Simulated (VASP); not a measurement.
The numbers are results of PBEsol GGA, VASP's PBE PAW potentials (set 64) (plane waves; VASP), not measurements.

VASP input:

File KPOINTS:
```
Automatic mesh
0
Gamma
4 4 3
0 0 0
```

**INCAR**
```
ALGO  =  Normal
EDIFF  =  1E-6
ENCUT  =  300
GGA  =  PS
ISIF  =  2
ISMEAR  =  -1
ISPIN  =  2
LASPH  =  T
LCHARG  =  F
LMAXMIX  =  6
LORBIT  =  11
LREAL  =  F
LWAVE  =  F
MAGMOM  =  6.0 6.0 0.0 0.0 0.0 0.0 0.0
NELM  =  100
PREC  =  Accurate
SIGMA  =  0.05
SYSTEM  =  Tb2Al3Si2
```

File POSCAR:
```
Tb2Al3Si2
1
    5.0842500000    -2.0177500000     0.0000000000
    5.0842500000     2.0177500000     0.0000000000
   -1.2705200000     0.0000000000     6.4693210000
Tb Al Si
2 3 2
Direct
  0.6196600000   0.6196600000   0.3222600000
  0.3803400000   0.3803400000   0.6777400000
  0.0000000000   0.0000000000   0.0000000000
  0.3057000000   0.3057000000   0.1341000000
  0.6943000000   0.6943000000   0.8659000000
  0.0927000000   0.0927000000   0.6398000000
  0.9073000000   0.9073000000   0.3602000000
```

POTCAR, in this order: Tb Al Si (PBE.64 set). Program: vasp_std.

Output of the run:

**OSZICAR**
```
...
DAV:  12    -0.524035343698E+02   -0.88433E+01   -0.14122E+01  4250   0.320E+01    0.101E+02
DAV:  13    -0.818025420273E+02   -0.29399E+02   -0.38754E+01  4516   0.519E+01    0.172E+02
DAV:  14    -0.559672780901E+02    0.25835E+02   -0.22047E+01  4748   0.339E+01    0.170E+02
DAV:  15    -0.628865192263E+02   -0.69192E+01   -0.12870E+01  4984   0.147E+01    0.183E+02
DAV:  16    -0.558714174613E+02    0.70151E+01   -0.96915E+01  4640   0.872E+01    0.323E+02
DAV:  17    -0.576924472049E+02   -0.18210E+01   -0.25783E+01  4961   0.266E+01    0.557E+01
DAV:  18    -0.835275520942E+02   -0.25835E+02   -0.21484E+01  3975   0.579E+01    0.169E+02
DAV:  19    -0.804132855676E+02    0.31143E+01   -0.40380E+00  4891   0.113E+01    0.176E+02
DAV:  20    -0.888690100341E+02   -0.84557E+01   -0.14678E+00  5066   0.870E+00    0.200E+02
DAV:  21    -0.847560029451E+02    0.41130E+01   -0.45166E-01  4889   0.105E+01    0.204E+02
DAV:  22    -0.837088484287E+02    0.10472E+01   -0.14987E-01  4688   0.423E+00    0.205E+02
DAV:  23    -0.855750474495E+02   -0.18662E+01   -0.81212E-02  4737   0.353E+00    0.208E+02
DAV:  24    -0.858099328918E+02   -0.23489E+00   -0.36904E-02  4438   0.301E+00    0.211E+02
DAV:  25    -0.842635236131E+02    0.15464E+01   -0.98008E-02  4579   0.498E+00    0.208E+02
DAV:  26    -0.855826150596E+02   -0.13191E+01   -0.55552E-02  4888   0.355E+00    0.211E+02
DAV:  27    -0.820579272452E+02    0.35247E+01   -0.12795E-01  4425   0.450E+00    0.208E+02
DAV:  28    -0.783244485497E+02    0.37335E+01   -0.49131E-01  4209   0.793E+00    0.202E+02
DAV:  29    -0.631494036788E+02    0.15175E+02   -0.46082E+00  4049   0.176E+01    0.176E+02
DAV:  30    -0.531836426173E+02    0.99658E+01   -0.45266E+00  4448   0.148E+01    0.148E+02
DAV:  31    -0.522654701147E+02    0.91817E+00   -0.11137E+00  4440   0.107E+01    0.123E+02
DAV:  32    -0.549872679730E+02   -0.27218E+01   -0.16446E+00  3617   0.175E+01    0.949E+01
DAV:  33    -0.530911500544E+02    0.18961E+01   -0.10769E+00  4741   0.132E+01    0.751E+01
DAV:  34    -0.528811764189E+02    0.20997E+00   -0.27350E-01  4433   0.373E+00    0.681E+01
DAV:  35    -0.527758643032E+02    0.10531E+00   -0.10652E-01  4315   0.619E+00    0.653E+01
DAV:  36    -0.516610815415E+02    0.11148E+01   -0.35127E-01  4301   0.111E+01    0.610E+01
DAV:  37    -0.511433496875E+02    0.51773E+00   -0.13788E-01  4675   0.368E+00    0.611E+01
DAV:  38    -0.514372420472E+02   -0.29389E+00   -0.47817E-02  4351   0.194E+00    0.622E+01
DAV:  39    -0.513823893743E+02    0.54853E-01   -0.22916E-02  4327   0.272E+00    0.644E+01
DAV:  40    -0.506541922625E+02    0.72820E+00   -0.87974E-02  3521   0.609E+00    0.674E+01
DAV:  41    -0.499692431233E+02    0.68495E+00   -0.99460E-02  3927   0.566E+00    0.678E+01
DAV:  42    -0.491910638773E+02    0.77818E+00   -0.13573E-01  3806   0.693E+00    0.709E+01
DAV:  43    -0.487865574666E+02    0.40451E+00   -0.12129E-01  4596   0.269E+00    0.737E+01
DAV:  44    -0.486935402316E+02    0.93017E-01   -0.47678E-02  4753   0.115E+00    0.761E+01
DAV:  45    -0.487463080983E+02   -0.52768E-01   -0.10989E-02  4410   0.701E-01    0.762E+01
DAV:  46    -0.489343579650E+02   -0.18805E+00   -0.93769E-03  3592   0.196E+00    0.756E+01
DAV:  47    -0.494240096129E+02   -0.48965E+00   -0.80229E-02  3896   0.577E+00    0.745E+01
DAV:  48    -0.500259624325E+02   -0.60195E+00   -0.15151E-01  3900   0.726E+00    0.731E+01
DAV:  49    -0.505089482723E+02   -0.48299E+00   -0.10303E-01  5064   0.409E+00    0.701E+01
DAV:  50    -0.502619000522E+02    0.24705E+00   -0.49582E-02  4183   0.194E+00    0.681E+01
DAV:  51    -0.474611475697E+02    0.28008E+01   -0.12449E+01  3279   0.610E+01    0.644E+01
DAV:  52    -0.473218978445E+02    0.13925E+00   -0.18013E+00  3856   0.202E+01    0.574E+01
DAV:  53    -0.477517563357E+02   -0.42986E+00   -0.31512E-01  4088   0.785E+00    0.608E+01
DAV:  54    -0.480010277618E+02   -0.24927E+00   -0.12484E-01  4954   0.323E+00    0.649E+01
DAV:  55    -0.479832669148E+02    0.17761E-01   -0.47564E-02  4800   0.169E+00    0.669E+01
DAV:  56    -0.476113391457E+02    0.37193E+00   -0.97753E-02  3698   0.626E+00    0.720E+01
DAV:  57    -0.477440214084E+02   -0.13268E+00   -0.19289E-02  4029   0.225E+00    0.718E+01
DAV:  58    -0.477504453321E+02   -0.64239E-02   -0.80083E-03  4644   0.390E-01    0.714E+01
DAV:  59    -0.476726464025E+02    0.77799E-01   -0.68676E-03  3782   0.130E+00    0.695E+01
DAV:  60    -0.475799438579E+02    0.92703E-01   -0.15207E-02  4035   0.173E+00    0.669E+01
DAV:  61    -0.485611150596E+02   -0.98117E+00   -0.75604E+00  3869   0.235E+01    0.338E+01
DAV:  62    -0.474566869133E+02    0.11044E+01   -0.18805E+00  3591   0.216E+01    0.308E+01
DAV:  63    -0.477939953364E+02   -0.33731E+00   -0.65140E-01  3894   0.127E+01    0.343E+01
DAV:  64    -0.481447112705E+02   -0.35072E+00   -0.26357E-01  4473   0.679E+00    0.349E+01
DAV:  65    -0.483751639334E+02   -0.23045E+00   -0.10343E-01  4841   0.376E+00    0.362E+01
DAV:  66    -0.495270262921E+02   -0.11519E+01   -0.46954E-01  3613   0.142E+01    0.388E+01
DAV:  67    -0.497488899738E+02   -0.22186E+00   -0.19281E-01  4857   0.369E+00    0.375E+01
DAV:  68    -0.494855111902E+02    0.26338E+00   -0.51156E-02  4181   0.292E+00    0.361E+01
DAV:  69    -0.488509715705E+02    0.63454E+00   -0.12202E-01  3604   0.771E+00    0.333E+01
DAV:  70    -0.487972744376E+02    0.53697E-01   -0.33346E-02  4463   0.105E+00    0.336E+01
DAV:  71    -0.499397680636E+02   -0.11425E+01   -0.49686E-01  3628   0.156E+01    0.430E+01
DAV:  72    -0.509759809992E+02   -0.10362E+01   -0.29325E-01  4438   0.922E+00    0.426E+01
DAV:  73    -0.512044843190E+02   -0.22850E+00   -0.10409E-01  4909   0.220E+00    0.414E+01
DAV:  74    -0.511939556068E+02    0.10529E-01   -0.26123E-02  4554   0.944E-01    0.407E+01
DAV:  75    -0.511170465466E+02    0.76909E-01   -0.48547E-03  4667   0.898E-01    0.400E+01
DAV:  76    -0.497373670161E+02    0.13797E+01   -0.35038E-01  3727   0.140E+01    0.346E+01
DAV:  77    -0.490317238603E+02    0.70564E+00   -0.26078E-01  4230   0.874E+00    0.317E+01
DAV:  78    -0.485772624263E+02    0.45446E+00   -0.16170E-01  4268   0.668E+00    0.290E+01
DAV:  79    -0.484906108276E+02    0.86652E-01   -0.11454E-01  4913   0.175E+00    0.294E+01
DAV:  80    -0.484490385184E+02    0.41572E-01   -0.19142E-02  5136   0.647E-01    0.294E+01
DAV:  81    -0.475841519319E+02    0.86489E+00   -0.15177E+00  3233   0.205E+01    0.233E+01
DAV:  82    -0.475895269823E+02   -0.53751E-02   -0.22653E-01  4003   0.185E+00    0.262E+01
DAV:  83    -0.475828316902E+02    0.66953E-02   -0.13177E-02  4472   0.105E+00    0.262E+01
DAV:  84    -0.476037998088E+02   -0.20968E-01   -0.73063E-03  4397   0.148E+00    0.262E+01
DAV:  85    -0.475358535277E+02    0.67946E-01   -0.14018E-01  4059   0.368E+00    0.266E+01
DAV:  86    -0.476086182656E+02   -0.72765E-01   -0.11356E-01  4348   0.243E+00    0.281E+01
DAV:  87    -0.475928137642E+02    0.15805E-01   -0.64064E-03  4673   0.737E-01    0.280E+01
DAV:  88    -0.475432932850E+02    0.49520E-01   -0.12597E-02  3784   0.213E+00    0.274E+01
DAV:  89    -0.475202902062E+02    0.23003E-01   -0.19313E-02  4485   0.199E+00    0.273E+01
DAV:  90    -0.475292430874E+02   -0.89529E-02   -0.71210E-03  4222   0.479E-01    0.276E+01
DAV:  91    -0.475699166482E+02   -0.40674E-01   -0.92425E-02  3480   0.554E+00    0.287E+01
DAV:  92    -0.475974891107E+02   -0.27572E-01   -0.88761E-02  4273   0.378E+00    0.282E+01
DAV:  93    -0.476509959840E+02   -0.53507E-01   -0.91617E-02  4478   0.254E+00    0.292E+01
DAV:  94    -0.476175713101E+02    0.33425E-01   -0.15756E-02  4294   0.288E+00    0.287E+01
DAV:  95    -0.475768483812E+02    0.40723E-01   -0.20032E-02  4276   0.362E+00    0.292E+01
DAV:  96    -0.477288195552E+02   -0.15197E+00   -0.82163E-01  3847   0.182E+01    0.313E+01
DAV:  97    -0.476700282132E+02    0.58791E-01   -0.15980E-01  4152   0.714E+00    0.324E+01
DAV:  98    -0.476875979500E+02   -0.17570E-01   -0.42947E-02  4856   0.271E+00    0.323E+01
DAV:  99    -0.476530711500E+02    0.34527E-01   -0.32332E-02  5056   0.343E+00    0.320E+01
DAV: 100    -0.476248023737E+02    0.28269E-01   -0.27378E-02  4211   0.388E+00
   1 F= -.47624802E+02 E0= -.47547930E+02  d E =-.153745E+00  mag=    11.4470
```

File OUTCAR:
```
------------------------ aborting loop EDIFF was not reached (unconverged)  ----------------------------
  FORCE on cell =-STRESS in cart. coord.  units (eV):
  Direction    XX          YY          ZZ          XY          YZ          ZX
  --------------------------------------------------------------------------------------
  Total       49.7114357     48.9316195     42.9692933      0.0000000      0.0000000     -0.3113460
  in kB      600.0451621    590.6323392    518.6636879      0.0000000      0.0000000     -3.7581227
  external PRESSURE =     569.7803964 kB  Pullay stress =       0.0000000 kB
  volume of cell :      132.73
      direct lattice vectors                 reciprocal lattice vectors
     5.084250000 -2.017750000  0.000000000     0.098342922 -0.247800768  0.019313719
     5.084250000  2.017750000  0.000000000     0.098342922  0.247800768  0.019313719
    -1.270520000  0.000000000  6.469321000     0.000000000  0.000000000  0.154575727
 POSITION                                       TOTAL-FORCE (eV/Angst)
 -----------------------------------------------------------------------------------
      5.89157      0.00000      2.08480        -0.086581      0.000000      0.441102
      3.00641      0.00000      4.38452         0.086581      0.000000     -0.441102
      0.00000      0.00000      0.00000         0.000000      0.000000      0.000000
      2.93813      0.00000      0.86754         0.029625      0.000000      0.052276
      5.95985      0.00000      5.60179        -0.029625      0.000000     -0.052276
      0.12974      0.00000      4.13907        -0.069987      0.000000     -0.014802
      8.76824      0.00000      2.33025         0.069987      0.000000      0.014802
 -----------------------------------------------------------------------------------
    total drift:                               -0.000000     -0.000000     -0.000000
  FREE ENERGIE OF THE ION-ELECTRON SYSTEM (eV)
  ---------------------------------------------------
  free  energy   TOTEN  =       -47.6248023737 eV

  energy  without entropy=      -47.4710575354  energy(sigma->0) =      -47.54792995

 total charge

# of ion       s       p       d       f       tot
--------------------------------------------------
    1        2.036   5.620   0.636   8.425  16.718
    2        2.036   5.620   0.636   8.425  16.718
    3        0.429   0.320   0.000   0.000   0.749
    4        0.398   0.342   0.000   0.000   0.739
    5        0.398   0.342   0.000   0.000   0.739
    6        0.744   0.863   0.000   0.000   1.607
    7        0.744   0.863   0.000   0.000   1.607
--------------------------------------------------
tot          6.785  13.969   1.272  16.850  38.877

 magnetization (x)

# of ion       s       p       d       f       tot
--------------------------------------------------
    1       -0.003  -0.044   0.065   5.376   5.394
    2       -0.003  -0.044   0.065   5.376   5.394
    3       -0.008  -0.005   0.000   0.000  -0.013
    4       -0.006  -0.005   0.000   0.000  -0.012
    5       -0.006  -0.005   0.000   0.000  -0.012
    6       -0.006  -0.009   0.000   0.000  -0.014
    7       -0.006  -0.009   0.000   0.000  -0.014
--------------------------------------------------
tot         -0.038  -0.120   0.130  10.751  10.724
```
(Selected blocks of OUTCAR.)

File stdout:
```
...
DAV:  81    -0.475841519319E+02    0.86489E+00   -0.15177E+00  3233   0.205E+01    0.233E+01
DAV:  82    -0.475895269823E+02   -0.53751E-02   -0.22653E-01  4003   0.185E+00    0.262E+01
DAV:  83    -0.475828316902E+02    0.66953E-02   -0.13177E-02  4472   0.105E+00    0.262E+01
DAV:  84    -0.476037998088E+02   -0.20968E-01   -0.73063E-03  4397   0.148E+00    0.262E+01
DAV:  85    -0.475358535277E+02    0.67946E-01   -0.14018E-01  4059   0.368E+00    0.266E+01
DAV:  86    -0.476086182656E+02   -0.72765E-01   -0.11356E-01  4348   0.243E+00    0.281E+01
DAV:  87    -0.475928137642E+02    0.15805E-01   -0.64064E-03  4673   0.737E-01    0.280E+01
DAV:  88    -0.475432932850E+02    0.49520E-01   -0.12597E-02  3784   0.213E+00    0.274E+01
DAV:  89    -0.475202902062E+02    0.23003E-01   -0.19313E-02  4485   0.199E+00    0.273E+01
DAV:  90    -0.475292430874E+02   -0.89529E-02   -0.71210E-03  4222   0.479E-01    0.276E+01
DAV:  91    -0.475699166482E+02   -0.40674E-01   -0.92425E-02  3480   0.554E+00    0.287E+01
DAV:  92    -0.475974891107E+02   -0.27572E-01   -0.88761E-02  4273   0.378E+00    0.282E+01
DAV:  93    -0.476509959840E+02   -0.53507E-01   -0.91617E-02  4478   0.254E+00    0.292E+01
DAV:  94    -0.476175713101E+02    0.33425E-01   -0.15756E-02  4294   0.288E+00    0.287E+01
DAV:  95    -0.475768483812E+02    0.40723E-01   -0.20032E-02  4276   0.362E+00    0.292E+01
DAV:  96    -0.477288195552E+02   -0.15197E+00   -0.82163E-01  3847   0.182E+01    0.313E+01
DAV:  97    -0.476700282132E+02    0.58791E-01   -0.15980E-01  4152   0.714E+00    0.324E+01
DAV:  98    -0.476875979500E+02   -0.17570E-01   -0.42947E-02  4856   0.271E+00    0.323E+01
DAV:  99    -0.476530711500E+02    0.34527E-01   -0.32332E-02  5056   0.343E+00    0.320E+01
DAV: 100    -0.476248023737E+02    0.28269E-01   -0.27378E-02  4211   0.388E+00

 -----------------------------------------------------------------------------
|                                                                             |
|           W    W    AA    RRRRR   N    N  II  N    N   GGGG   !!!           |
|           W    W   A  A   R    R  NN   N  II  NN   N  G    G  !!!           |
|           W    W  A    A  R    R  N N  N  II  N N  N  G       !!!           |
|           W WW W  AAAAAA  RRRRR   N  N N  II  N  N N  G  GGG   !            |
|           WW  WW  A    A  R   R   N   NN  II  N   NN  G    G                |
|           W    W  A    A  R    R  N    N  II  N    N   GGGG   !!!           |
|                                                                             |
|     The electronic self-consistency was not achieved in the given           |
|     number of steps (NELM). The forces and other quantities evaluated       |
|     might not be reliable so examine the results carefully. If you find     |
|     spurious results, we suggest increasing NELM, if you were close to      |
|     convergence or switching to a different ALGO or adjusting the           |
|     density mixing parameters otherwise.                                    |
|                                                                             |
 -----------------------------------------------------------------------------

   1 F= -.47624802E+02 E0= -.47547930E+02  d E =-.153745E+00  mag=    11.4470
```

Convergence was not reached.

At this cut-off the stress carries a Pulay error, which pulls relaxed volumes low.

The structure comes from a measured Tb2Al3Si2 entry of the Crystallography Open Database, whose conditions weren't checked. The cell was not relaxed at this level. The k-mesh is coarse (spacing up to 0.42 per Å, 2π included), so the numbers may not be converged in it.
